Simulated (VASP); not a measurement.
Consider the following.

```yaml
crystal:
  lattice:
    - [0.00000, 2.98068, 3.01646]
    - [3.03905, 0.00000, 3.01646]
    - [3.03905, 2.98068, 0.00000]
  atoms:
    - { symbol: Ga, position: [0.00000, 0.00000, 0.00000] }
    - { symbol: Sb, position: [0.23417, 0.26583, 0.26583] }
```

The numbers are results of PBE GGA, VASP's PBE PAW potentials (set 64) (plane waves; VASP 6.6.1), not measurements. Numerical set-up: 400 eV cut-off, 7×7×7 Γ-centred mesh, Gaussian smearing of 0.050 eV, potentials Ga_d Sb.

Problem. Give the stress tensor in GPa (positive for a compressed cell).

Solution. 
```
 4.73   0.00   0.00
 0.00   5.87  -2.61
 0.00  -2.61   5.39
```
The pressure is its mean diagonal, 5.33 GPa.

The compound is GaSb in the zinc blende structure. The cell was not relaxed at this level, atoms are displaced from their ideal sites.
